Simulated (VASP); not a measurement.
ScInTeSe:

```xyz
4
Lattice="2.0250 1.1691 7.1667 -2.0250 1.1691 7.1667 0.0000 -2.3383 7.1667" Properties=species:S:1:pos:R:3 pbc="T T T"
Sc    0.0000    0.0000    0.0000
In    0.0000    0.0000   10.7500
Te    0.0000    0.0000    5.4610
Se    0.0000    0.0000   15.7810
```

The cell was built by a generator and needn't be a form met in nature.

| Property | Result |
| --- | --- |
| Program | VASP 6.6.1 |
| Task | relaxation of cell and atoms |
| Functional | PBE |
| Potentials or basis | VASP PAW PBE potentials, release 64 (Sc_sv, In_d, Te, Se) |
| Cutoff | 520 eV |
| k mesh | 5 × 5 × 5 |
| Occupations | gaussian, width 0.15 eV |
| Spin | no spin polarisation |

At the start: pressure 5.6 GPa; volume 25.45 Å³/atom.

Q: How do energy, volume and symmetry change on relaxing?

A: Over 11 steps the energy falls by 89.4 meV/atom and the volume is 28.60 Å³/atom (+12.4 %); space group R3m (No. 160, to 0.05 Å).

Step by step:
| step | energy change (eV) | largest force (eV/Å) | pressure (GPa) | volume (Å³) |
| --- | --- | --- | --- | --- |
| 1 | 0.0000 | 1.0367 | 5.60 | 101.80 |
| 2 | -0.2496 | 0.6911 | -1.86 | 115.45 |
| 3 | -0.2521 | 0.6871 | -0.47 | 113.38 |
| 4 | -0.2525 | 0.6691 | -0.77 | 113.86 |
| 5 | -0.3060 | 0.4910 | -0.40 | 113.27 |
| 6 | -0.3352 | 0.3288 | -0.02 | 112.75 |
| 7 | -0.3458 | 0.3176 | 1.04 | 111.69 |
| 8 | -0.3494 | 0.1899 | 0.83 | 112.12 |
| 9 | -0.3495 | 0.2389 | 0.65 | 112.04 |
| 10 | -0.3575 | 0.1051 | -0.12 | 114.32 |
| 11 | -0.3576 | 0.0791 | 0.03 | 114.39 |

Final structure:
```xyz
4
Lattice="2.0520 1.1848 7.8419 -2.0520 1.1848 7.8419 0.0000 -2.3695 7.8419" Properties=species:S:1:pos:R:3 pbc="T T T"
Sc    0.0000    0.0000    0.0718
In    0.0000    0.0000   11.6376
Te    0.0000    0.0000    6.1314
Se    0.0000    0.0000   17.1655
```

Caveat: the relaxation stopped at a loose force limit of 0.08 eV/Å, so its end isn't a converged minimum.

The PBE cell relaxation behind this (4 atoms in its input) took 7.9 min on one MPI rank of Intel Xeon Platinum 8488C (Sapphire Rapids). Launch command: `mpirun -np 1 vasp_std > vasp.out`. The host was shared with other jobs.
